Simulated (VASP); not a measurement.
# ZnBr2 (P1) in VASP: single point with r2SCAN

Aim: the single point of ZnBr2 with r2SCAN.

All numbers are computed with VASP 6.6.1; they aren't measurements. Logs are shortened: lines on timing, memory, paths and dates and some standing lists are left out, and cuts for length are marked.

### 1 Starting point

The typed cell holds 6 atoms: a = 6.695 Å, b = 3.955 Å, c = 6.356 Å, α = 106.06°, β = 100.97°, γ = 89.16°.

The cell was built by a generator and needn't be a form met in nature.

### 2 Single point, r2SCAN

The input, POSCAR:

```
ZnBr2
1.0
    5.7730830000      3.3911030000     -0.0359580000
   -1.9519310000      3.4388560000      0.0758070000
   -0.0752180000     -2.1965800000      5.9638900000
Zn Br
2 4
Direct
    0.9933450000      0.0189520000      0.0233150000
    0.4729750000      0.5643970000      0.0038830000
    0.1331020000      0.3907390000      0.7670990000
    0.6113340000      0.8545920000      0.7745710000
    0.4036470000      0.1450110000      0.2693740000
    0.8680980000      0.6620440000      0.2405000000
```

The input, INCAR.step1:

```
PREC     = Accurate       # precision mode
ENCUT    = 520            # plane-wave cutoff, eV
ISMEAR   = -5             # smearing method
SIGMA    = 0.1            # smearing width, eV
LREAL    = F              # projectors in reciprocal space
LASPH    = T              # aspherical terms in the spheres
NELM     = 100            # most SCF steps
GGA      = PE             # functional
ALGO     = Normal         # electronic algorithm
EDIFF    = 1E-4           # SCF threshold, eV
LWAVE    = T              # write WAVECAR
LCHARG   = F              # write CHGCAR
```

The input, INCAR.step2:

```
PREC     = Accurate       # precision mode
ENCUT    = 520            # plane-wave cutoff, eV
EDIFF    = 1E-7           # SCF threshold, eV
ISMEAR   = -1             # smearing method
SIGMA    = 0.1            # smearing width, eV
LREAL    = F              # projectors in reciprocal space
LASPH    = T              # aspherical terms in the spheres
NELM     = 100            # most SCF steps
ALGO     = Normal         # electronic algorithm
ISIF     = 2              # what is computed and relaxed
LWAVE    = F              # write WAVECAR
LCHARG   = F              # write CHGCAR
METAGGA  = R2SCAN         # meta-GGA
LMIXTAU  = T            
LORBIT   = 10             # projections on sites
ISTART   = 1
```

The input, KPOINTS:

```
Automatic mesh
0
Gamma
  3 5 3
  0.5 0 0.5
```

Potentials or basis: VASP PAW PBE potentials, release 64 (Zn, Br).

Launch:

```console
$ cat potpaw_PBE.64/Zn/POTCAR potpaw_PBE.64/Br/POTCAR > POTCAR
$ cp INCAR.step1 INCAR
$ mpirun -np 1 vasp_std > vasp.out
$ cp INCAR.step2 INCAR
$ mpirun -np 1 vasp_std > vasp.out
```

OUTCAR:

```text
PREC = Accurate
   ENCUT = 520
   EDIFF = 1E-7
   ISMEAR = -1
   LREAL = F
   LASPH = T
   NELM = 100
   ISIF = 2
   METAGGA = R2SCAN
   LORBIT = 10
   ISTART = 1

 ion  position               nearest neighbor table
   1  0.993  0.019  0.023-   6 2.48   4 2.72   6 2.74   3 2.76   3 2.82   5 2.87
   2  0.473  0.564  0.004-   4 2.40   3 2.47   5 2.54   6 2.76   5 2.77
   3  0.133  0.391  0.767-   2 2.47   1 2.76   1 2.82
   4  0.611  0.855  0.775-   2 2.40   1 2.72
   5  0.404  0.145  0.269-   2 2.54   2 2.77   1 2.87
   6  0.868  0.662  0.240-   1 2.48   1 2.74   2 2.76

  LATTYP: Found a triclinic cell.
 ALAT       =     6.3559897243
 B/A-ratio  =     0.6222374966
 C/A-ratio  =     1.0534115657
 COS(alpha) =     0.0147328918
 COS(beta)  =     0.1902775213
 COS(gamma) =     0.2766699101

  Lattice vectors:

 A1 = (   0.0752180000,   2.1965800000,  -5.9638900000)
 A2 = (  -1.9519310000,   3.4388560000,   0.0758070000)
 A3 = (   5.7730830000,   3.3911030000,  -0.0359580000)

Analysis of symmetry for initial positions (statically):
=====================================================================
 Subroutine PRICEL returns:
 Original cell was already a primitive cell.

 Routine SETGRP: Setting up the symmetry group for a
 triclinic supercell.

 Subroutine GETGRP returns: Found  1 space group operations
 (whereof  1 operations were pure point group operations)
 out of a pool of  2 trial point group operations.

The static configuration has the point symmetry C_1 .

Analysis of symmetry for dynamics (positions and initial velocities):
=====================================================================
 Subroutine PRICEL returns:
 Original cell was already a primitive cell.

 Routine SETGRP: Setting up the symmetry group for a
 triclinic supercell.

 Subroutine GETGRP returns: Found  1 space group operations
 (whereof  1 operations were pure point group operations)
 out of a pool of  2 trial point group operations.

The dynamic configuration has the point symmetry C_1 .

 Subroutine INISYM returns: Found  1 space group operations
 (whereof  1 operations are pure point group operations),
 and found     1 'primitive' translations

----------------------------------------------------------------------------------------

                                     Primitive cell

  volume of cell :     158.6546

  direct lattice vectors                    reciprocal lattice vectors
     5.773083000  3.391103000 -0.035958000     0.130317528  0.073337929  0.028654930
    -1.951931000  3.438856000  0.075807000    -0.126975082  0.216995458  0.078320873
    -0.075218000 -2.196580000  5.963890000     0.002399702 -0.002316054  0.166853028

  length of vectors
     6.695473087  3.954935135  6.355989724     0.152257068  0.263332222  0.166886355

  position of ions in fractional coordinates (direct lattice)
     0.993345000  0.018952000  0.023315000
     0.472975000  0.564397000  0.003883000
     0.133102000  0.390739000  0.767099000
     0.611334000  0.854592000  0.774571000
     0.403647000  0.145011000  0.269374000
     0.868098000  0.662044000  0.240500000

  ion indices of the primitive-cell ions
   primitive index   ion index
                 1           1
                 2           2
                 3           3
                 4           4
                 5           5
                 6           6

----------------------------------------------------------------------------------------

 KPOINTS: Automatic mesh

Automatic generation of k-mesh.
 Grid dimensions read from file:
 generate k-points for:    3    5    3

 Generating k-lattice:

  Cartesian coordinates                     Fractional coordinates (reciprocal lattice)
     0.043439176  0.024445976  0.009551643     0.333333333 -0.000000000  0.000000000
    -0.025395016  0.043399092  0.015664175    -0.000000000  0.200000000  0.000000000
     0.000799901 -0.000772018  0.055617676     0.000000000  0.000000000  0.333333333

  Length of vectors
     0.050752356  0.052666444  0.055628785

  Shift w.r.t. Gamma in fractional coordinates (k-lattice)
     0.500000000  0.000000000  0.500000000

 Subroutine IBZKPT returns following result:
 ===========================================

 Found     23 irreducible k-points:

 Following reciprocal coordinates:
            Coordinates               Weight
  0.166667 -0.000000  0.166667      2.000000
  0.500000 -0.000000  0.166667      2.000000
 -0.166667 -0.000000  0.166667      2.000000
  0.166667  0.200000  0.166667      2.000000
  0.500000  0.200000  0.166667      2.000000
 -0.166667  0.200000  0.166667      2.000000
[... 15 lines left out ...]
  0.500000  0.400000  0.500000      2.000000
 -0.166667  0.400000  0.500000      2.000000
   k-points           NKPTS =     23   k-points in BZ     NKDIM =     23   number of bands    NBANDS=     31
   number of dos      NEDOS =    301   number of ions     NIONS =      6
   total plane-waves  NPLWV =  72000
   dimension x,y,z NGX =    50 NGY =   30 NGZ =   48
   dimension x,y,z NGXF=   100 NGYF=   60 NGZF=   96
   ions per type =               2   4
   NGX,Y,Z   is equivalent  to a cutoff of  12.41, 12.61, 12.55 a.u.
   NGXF,Y,Z  is equivalent  to a cutoff of  24.83, 25.22, 25.11 a.u.
 SYSTEM =  unknown system
   PREC   = accura    normal or accurate (medium, high low for compatibility)
   ISTART =      1    job   : 0-new  1-cont  2-samecut
   ICHARG =      0    charge: 1-file 2-atom 10-const
   ISPIN  =      1    spin polarized calculation?
   LNONCOLLINEAR =      F non collinear calculations
   LSORBIT =      F    spin-orbit coupling
   LASPH  =      T    aspherical Exc in radial PAW
   ENCUT  =  520.0 eV  38.22 Ry    6.18 a.u.  12.45  7.35 11.82*2*pi/ulx,y,z
   NELM   =    100;   NELMIN=  2; NELMDL=  0     # of ELM steps
   EDIFF  = 0.1E-06   stopping-criterion for ELM
   LREAL  =      F    real-space projection
   EDIFFG = 0.1E-05   stopping-criterion for IOM
   NSW    =      0    number of steps for IOM
   IBRION =     -1    ionic relax: 0-MD 1-quasi-New 2-CG
   NFREE  =      0    steps in history (QN), initial steepest desc. (CG)
   ISIF   =      2    stress and relaxation
   ISYM   =      2    0-nonsym 1-usesym 2-fastsym
   POTIM  = 0.5000    time-step for ionic-motion
   TEBEG  =    0.0;   TEEND  =   0.0 temperature during run
   PSTRESS=    0.0 pullay stress
   NELECT =      52.0000    total number of electrons
   NUPDOWN=      -1.0000    fix difference up-down
   EMIN   =  10.00;   EMAX   =-10.00  energy-range for DOS
   EFERMI =   0.00;   METHOD = LEGACY
   ISMEAR =    -1;   SIGMA  =   0.10  broadening in eV -4-tet -1-fermi 0-gaus
   EFERMI_NEDOS =   21; number of points for ismear=-14 and -15
   IALGO  =     38    algorithm
   IMIX   =      4    mixing-type and parameters
     AMIX     =   0.40;   BMIX     =  1.00
     AMIX_MAG =   1.60;   BMIX_MAG =  1.00
  volume/ion in A,a.u.               =      26.44       178.44
  Fermi-wavevector in a.u.,A,eV,Ry     =   1.128734  2.132999 17.334382  1.274041
  Thomas-Fermi vector in A             =   2.265425
   LORBIT       =     10    0 simple, 1 ext, 2 COOP (PROOUT), +10 PAW based schemes
   METAGGA = R2SCAN    functional components
   LHFCALC =     F    Hartree Fock is set to
   AEXX    =    0.0000 exact exchange contribution
   IVDW    =     0    specifies the selected vdW correction
   LEPSILON=     F    determine dielectric tensor
   LRPA    =     F    only Hartree local field effects (RPA)
 non-spin polarized calculation
  energy-cutoff  :      520.00
  volume of cell :      158.65
 maximum number of plane-waves:      4297
 NGX is ok and might be reduce to    50
   NGX = 25   NGY = 15   NGZ = 23

 number of electron      51.9999995 magnetization

 Free energy of the ion-electron system (eV)
  ---------------------------------------------------
  ext. energy  EPLUGINS =         0.00000000
  ---------------------------------------------------
  free energy    TOTEN  =       -76.20614482 eV

  energy without entropy =      -76.20614471  energy(sigma->0) =      -76.20614477

 E-fermi :   1.4891     XC(G=0):  -9.2624

 val. band max:       -0.1186448772   @ k =   0.5000  -0.2000   0.1667
 cond. band min:       3.0836947522   @ k =   0.5000   0.4000   0.5000
 fundamental gap:      3.2023396294
 Fermi energy:         1.4891382261

 k-point     1 :       0.1667   -0.0000    0.1667
  band No.  band energies     occupation
      1     -14.9202      2.00000
      2     -14.4181      2.00000
      3     -14.1448      2.00000
      4     -13.9678      2.00000
      5      -6.2650      2.00000
      6      -6.1737      2.00000
[... 23 lines left out ...]
     30       6.3246      0.00000
     31       7.4507      0.00000

 k-point     2 :       0.5000   -0.0000    0.1667
  band No.  band energies     occupation
      1     -14.7272      2.00000
      2     -14.6437      2.00000
      3     -14.1298      2.00000
      4     -13.9731      2.00000
      5      -6.2496      2.00000
      6      -6.1728      2.00000
[... 23 lines left out ...]
     30       6.7767      0.00000
     31       7.5776      0.00000

 k-point     3 :      -0.1667   -0.0000    0.1667
  band No.  band energies     occupation
      1     -14.9432      2.00000
      2     -14.3695      2.00000
      3     -14.1352      2.00000
      4     -14.0009      2.00000
      5      -6.2632      2.00000
      6      -6.1729      2.00000
[... 669 lines left out ...]
     30       7.0306      0.00000
     31       7.9026      0.00000

 k-point    23 :      -0.1667    0.4000    0.5000
  band No.  band energies     occupation
      1     -14.4928      2.00000
      2     -14.3010      2.00000
      3     -14.1171      2.00000
      4     -13.9563      2.00000
      5      -6.1949      2.00000
      6      -6.1035      2.00000
[... 23 lines left out ...]
     30       8.0879      0.00000
     31       8.2415      0.00000

------------------------ aborting loop because EDIFF is reached ----------------------------------------

  FORCE on cell =-STRESS in cart. coord.  units (eV):
  Direction    XX          YY          ZZ          XY          YZ          ZX
  --------------------------------------------------------------------------------------
  -------------------------------------------------------------------------------------
  Total       -1.1000217     -3.2305020      1.1745073      0.0915825     -1.1917783      0.3532161
  in kB      -11.1085964    -32.6233034     11.8607903      0.9248478    -12.0352026      3.5669616
  external PRESSURE =     -10.6237031 kB  Pullay stress =       0.0000000 kB

 VOLUME and BASIS-vectors are now :
 -----------------------------------------------------------------------------
  energy-cutoff  :      520.00
  volume of cell :      158.65
      direct lattice vectors                 reciprocal lattice vectors
     5.773083000  3.391103000 -0.035958000     0.130317528  0.073337929  0.028654930
    -1.951931000  3.438856000  0.075807000    -0.126975082  0.216995458  0.078320873
    -0.075218000 -2.196580000  5.963890000     0.002399702 -0.002316054  0.166853028

 POSITION                                       TOTAL-FORCE (eV/Angst)
 -----------------------------------------------------------------------------------
      5.69592      3.38250      0.10477        -0.064041      0.225858     -0.143226
      1.62857      3.53626      0.04894         0.254869     -0.298877      0.470064
     -0.05199      0.11006      4.59973        -0.397118     -0.378272      0.334253
      1.80292      3.31051      4.66226         0.188725      0.843332     -0.417497
      2.02697      1.27578      1.60300        -0.625404     -0.153299     -0.451683
      3.70125      4.69221      1.45329         0.642969     -0.238742      0.208089
 -----------------------------------------------------------------------------------
    total drift:                                0.013728      0.002091      0.042786

  FREE ENERGIE OF THE ION-ELECTRON SYSTEM (eV)
  ---------------------------------------------------
  free  energy   TOTEN  =       -76.2061448227 eV

  energy  without entropy=      -76.2061447074  energy(sigma->0) =      -76.20614477

 total charge

# of ion       s       p       d       tot
------------------------------------------
    1        0.390   0.267   9.829  10.487
    2        0.419   0.341   9.844  10.604
    3        1.612   3.263   0.016   4.891
    4        1.611   3.290   0.018   4.919
    5        1.612   3.263   0.015   4.890
    6        1.612   3.273   0.017   4.902
--------------------------------------------------
tot          7.255  13.698  19.740  40.693
```

Run time: 6 min. Hardware: 1 thread of Intel Xeon Platinum 8488C (Sapphire Rapids), shared host; peak memory 0.32 GiB.

What came out:

```yaml
Free_energy: -76.2061 eV
Pressure: -1.1 GPa
Largest_force: 0.960 eV/Å
Band_gap_on_the_k_mesh: 3.20 eV, indirect (least direct gap 3.44 eV)
Valence_electrons_inside_the_program's_atomic_spheres: Zn 10.49, 10.60; Br 4.89, 4.92, 4.90
```

Forces in eV/Å, atoms in the order of the input:
```
Zn  -0.064  0.226 -0.143
Zn   0.255 -0.299  0.470
Br  -0.397 -0.378  0.334
Br   0.189  0.843 -0.417
Br  -0.625 -0.153 -0.452
Br   0.643 -0.239  0.208
```

Levels at points of the mesh, in eV from the valence-band top:
```
           k point  band 24  band 25  band 26  band 27  band 28  band 29
(0.50, 0.00, 0.50)    -0.66    -0.49    -0.31     3.79     4.39     6.35
```

Caveat: the PAW data sets were made with another functional, which shifts forces and pressure a little.
